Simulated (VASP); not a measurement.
VASP ran on this input.

**INCAR**
```
SYSTEM = CdSe
PREC = Accurate
ENCUT = 400
EDIFF = 1E-6
NELM = 100
ALGO = Normal
LREAL = .FALSE.
LASPH = .TRUE.
ISMEAR = 0
SIGMA = 0.05
GGA = PE
LMAXMIX = 4
LWAVE = .FALSE.
LCHARG = .FALSE.
ISIF = 2
IBRION = 2
NSW = 40
EDIFFG = 0.01
```

### POSCAR
```
CdSe
1
    0.0000000000     3.0250000000     3.0250000000
    3.0250000000     0.0000000000     3.0250000000
    3.0250000000     3.0250000000     0.0000000000
Cd Se
1 1
Direct
 -0.0115702479   0.0115702479   0.0280991736
  0.2500000000   0.2500000000   0.2500000000
```

File KPOINTS:
```
Automatic mesh
0
Gamma
6 6 6
0 0 0
```

POTCAR, in this order: Cd Se (PBE.64 set). Program: vasp_std.

Task: One choice in this input is risky. Which, and does it do harm here?

Result: The risk: EDIFFG is positive. Here it does no harm: the run (PBE GGA, plane waves, VASP's PBE PAW potentials (set 64)) converges to the same energy and pressure as with the safe setting.
File OSZICAR:
```
       N       E                     dE             d eps       ncg     rms          rms(c)
DAV:   1     0.931284663866E+02    0.93128E+02   -0.77516E+03  2944   0.101E+03
DAV:   2    -0.205542487298E+01   -0.95184E+02   -0.91716E+02  3432   0.268E+02
DAV:   3    -0.575935888905E+01   -0.37039E+01   -0.36970E+01  3332   0.554E+01
DAV:   4    -0.577623628879E+01   -0.16877E-01   -0.16876E-01  3342   0.371E+00
DAV:   5    -0.577634084040E+01   -0.10455E-03   -0.10455E-03  3307   0.263E-01    0.690E+00
DAV:   6    -0.541629583557E+01    0.36005E+00   -0.67288E-01  4039   0.111E+01    0.529E+00
DAV:   7    -0.539280815958E+01    0.23488E-01   -0.17758E-01  3287   0.324E+00    0.221E+00
DAV:   8    -0.539352018269E+01   -0.71202E-03   -0.17182E-02  3062   0.197E+00    0.260E-01
DAV:   9    -0.539361514750E+01   -0.94965E-04   -0.22162E-03  3392   0.733E-01    0.576E-02
DAV:  10    -0.539368235799E+01   -0.67210E-04   -0.24742E-04  3037   0.236E-01    0.459E-02
DAV:  11    -0.539372684931E+01   -0.44491E-04   -0.76358E-05  2962   0.691E-02    0.133E-02
DAV:  12    -0.539372652579E+01    0.32352E-06   -0.64578E-06  3627   0.396E-02
   1 F= -.53937265E+01 E0= -.53937265E+01  d E =-.539373E+01
       N       E                     dE             d eps       ncg     rms          rms(c)
DAV:   1    -0.542004833398E+01   -0.26321E-01   -0.13296E+01  2922   0.284E+01    0.631E-01
DAV:   2    -0.542942418404E+01   -0.93759E-02   -0.10622E-01  3397   0.295E+00    0.265E-01
DAV:   3    -0.542932445591E+01    0.99728E-04   -0.74787E-04  3232   0.281E-01    0.159E-01
DAV:   4    -0.542928151597E+01    0.42940E-04   -0.23120E-04  3297   0.114E-01    0.262E-02
DAV:   5    -0.542928658672E+01   -0.50707E-05   -0.23622E-05  2992   0.365E-02    0.105E-02
DAV:   6    -0.542928666748E+01   -0.80758E-07   -0.15422E-06  2608   0.890E-03
   2 F= -.54292867E+01 E0= -.54292867E+01  d E =-.355601E-01
       N       E                     dE             d eps       ncg     rms          rms(c)
DAV:   1    -0.543184607216E+01   -0.25595E-02   -0.94719E+00  2922   0.239E+01    0.521E-01
DAV:   2    -0.543845505747E+01   -0.66090E-02   -0.74708E-02  3367   0.242E+00    0.205E-01
DAV:   3    -0.543838409953E+01    0.70958E-04   -0.51668E-04  3247   0.227E-01    0.126E-01
DAV:   4    -0.543835683357E+01    0.27266E-04   -0.17243E-04  3272   0.986E-02    0.191E-02
DAV:   5    -0.543836043614E+01   -0.36026E-05   -0.16695E-05  3027   0.314E-02    0.860E-03
DAV:   6    -0.543836063723E+01   -0.20110E-06   -0.10057E-06  2276   0.724E-03
   3 F= -.54383606E+01 E0= -.54383606E+01  d E =-.446341E-01
```

The compound is CdSe in the zinc blende structure, whereas wurtzite is the usual form. In the starting cell atoms are displaced from their ideal sites.
